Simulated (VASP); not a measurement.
OSZICAR of a VASP run on Li$_{2}$Se (antifluorite):

**OSZICAR**
```
       N       E                     dE             d eps       ncg     rms          rms(c)
DAV:   1     0.423363037978E+02    0.42336E+02   -0.63151E+03   580   0.130E+03
DAV:   2    -0.490686282950E+01   -0.47243E+02   -0.45075E+02   732   0.211E+02
DAV:   3    -0.110401429532E+02   -0.61333E+01   -0.61102E+01   992   0.562E+01
DAV:   4    -0.112812861861E+02   -0.24114E+00   -0.24105E+00   844   0.126E+01
DAV:   5    -0.112853112167E+02   -0.40250E-02   -0.40248E-02   848   0.157E+00    0.279E+00
DAV:   6    -0.111158302714E+02    0.16948E+00   -0.29577E-01   622   0.242E+00    0.177E+00
DAV:   7    -0.111007816686E+02    0.15049E-01   -0.15324E-01   780   0.193E+00    0.733E-01
DAV:   8    -0.111079539261E+02   -0.71723E-02   -0.21404E-02   722   0.102E+00    0.201E-01
DAV:   9    -0.111080583209E+02   -0.10439E-03   -0.14575E-03   784   0.219E-01    0.886E-02
DAV:  10    -0.111083215072E+02   -0.26319E-03   -0.54605E-04   626   0.148E-01    0.350E-02
DAV:  11    -0.111083252961E+02   -0.37889E-05   -0.21983E-05   830   0.382E-02    0.888E-03
DAV:  12    -0.111083298801E+02   -0.45840E-05   -0.61057E-06   636   0.175E-02    0.388E-03
DAV:  13    -0.111083301319E+02   -0.25181E-06   -0.16607E-07   818   0.375E-03    0.104E-03
DAV:  14    -0.111083299524E+02    0.17948E-06   -0.65042E-08   560   0.206E-03    0.447E-04
DAV:  15    -0.111083299789E+02   -0.26511E-07   -0.93811E-09   320   0.979E-04
   1 F= -.11108330E+02 E0= -.11108330E+02  d E =-.189939E-22
```

Which electronic solver shows in the log?

It is blocked Davidson (ALGO = Normal, or the opening steps of other solvers). The INCAR had ALGO = Normal.

Can the final energy be trusted as converged?

Self-consistency was reached. It stopped with EDIFF = 1E-7, NELM = 100 (PBE GGA, plane waves, VASP's PBE PAW potentials (set 64)).

The compound is Li2Se in the antifluorite structure. This cell was strained or had an atom moved on purpose.
